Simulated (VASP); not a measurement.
Here is a VASP 6.6.1 calculation.

Contents of INCAR:

```
  PREC = Accurate
  ENCUT = 520
  EDIFF = 1E-7
  ISMEAR = 0
  SIGMA = 0.1
  LREAL = F
  LASPH = T
  NELM = 60
  ALGO = Normal
  ISIF = 2
  LWAVE = F
  LCHARG = F
  LDIPOL = T
  IDIPOL = 3
  DIPOL = 0.5 0.5 0.364
  GGA = PE
  IVDW = 12
  NBANDS = 16
```

KPOINTS

```
regular mesh
0
Gamma
  9 9 1
```

The input POSCAR:

```
Si
1.0
    3.8475254748      0.0000000000      0.0000000000
   -1.9237627374      3.3320548028      0.0000000000
    0.0000000000      0.0000000000     18.4415958287
Si
4
Direct
    0.3333333333      0.6666666667      0.2695427207
    0.6666666667      0.3333333333      0.2440135898
    0.6666666667      0.3333333333      0.4848601993
    0.3333333333      0.6666666667      0.4593310684
```

Potentials or basis: VASP PAW PBE potentials, release 64 (Si).

The run is started by

```sh
$ cat potpaw_PBE.64/Si/POTCAR > POTCAR
$ mpirun -np 1 vasp_std > vasp.out
```

(1) Predict the dispersion energy per atom.

(2) Predict the largest force.

(3) What does it give for the band gap on the k mesh?

Results:

(1) -0.260 eV.

(2) 0.278 eV/Å.

(3) 0.06 eV, indirect (least direct gap 0.15 eV).

Cost: the PBE+D3(BJ) single point behind this (4 atoms in its input) took 76 s of wall time on one MPI rank of Intel Xeon 6975P-C. The host was shared with other jobs.
